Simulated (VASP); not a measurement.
All values below come from LDA (Ceperley-Alder, Perdew-Zunger), VASP's LDA PAW potentials (set 64) (plane waves; VASP 6.6.1).

A VASP calculation is set up with these files.

**KPOINTS**
```
Regular mesh
0
G
5 5 8
```

File POSCAR:
```
MgF2
1.0
  4.4626440950   0.0000000000   0.0000000000
  0.0000000000   4.4626440950   0.0000000000
  0.0000000000   0.0000000000   2.9642465497
Mg F
2 4
Direct
  0.0000000000   0.0000000000   0.0000000000
  0.5000000000   0.5000000000   0.5000000000
  0.3021614242   0.3021614242   0.0000000000
  0.8021614242   0.1978385758   0.5000000000
  0.1978385758   0.8021614242   0.5000000000
  0.6978385758   0.6978385758   0.0000000000
```

INCAR:
```
LCHARG = F
NELM = 100
IBRION = 2   # conjugate gradients
NSW = 40   # most ionic steps
EDIFF = 1E-6
PSTRESS = 50
LREAL = F
LWAVE = F
ALGO = Normal
EDIFFG = -0.02
ISMEAR = 0   # Gaussian
SYSTEM = MgF2
ENCUT = 620
ISIF = 3   # ions, shape and volume
PREC = Accurate
LASPH = T
SIGMA = 0.05   # width (eV)
```

POTCAR, in this order: Mg F (LDA.64 set). Program: vasp_std.

Q: What does the run give for the energy per atom (σ→0), pressure, band gap (on the k-mesh)?

A: 
```json
{
  "energy per atom (σ→0)": "-5.842 eV/atom",
  "band gap (on the k-mesh)": "7.47 eV",
  "pressure": "5.15 GPa"
}
```

File OSZICAR:
```
...
DAV:   5    -0.376091954108E+02   -0.36430E-03   -0.36428E-03  1376   0.528E-01    0.962E+00
DAV:   6    -0.351269776776E+02    0.24822E+01   -0.99759E+00  1356   0.245E+01    0.284E+00
DAV:   7    -0.350757424472E+02    0.51235E-01   -0.10010E-01  1312   0.233E+00    0.175E+00
DAV:   8    -0.350503746929E+02    0.25368E-01   -0.26026E-02  1424   0.209E+00    0.144E-01
DAV:   9    -0.350503128410E+02    0.61852E-04   -0.18530E-03  1408   0.334E-01    0.591E-02
DAV:  10    -0.350503366148E+02   -0.23774E-04   -0.11634E-04  1360   0.898E-02    0.414E-03
DAV:  11    -0.350503363740E+02    0.24080E-06   -0.26215E-06  1104   0.133E-02
   1 F= -.33208045E+02 E0= -.33208045E+02  d E =-.332080E+02
```

The compound is MgF2 in the rutile structure. It was relaxed first under an external pressure of 5 GPa. With PSTRESS set, F and E0 in the last line of OSZICAR include the pV term (an enthalpy, -33.208 eV per cell); the energy per atom is taken without it, from -35.050 eV per cell.
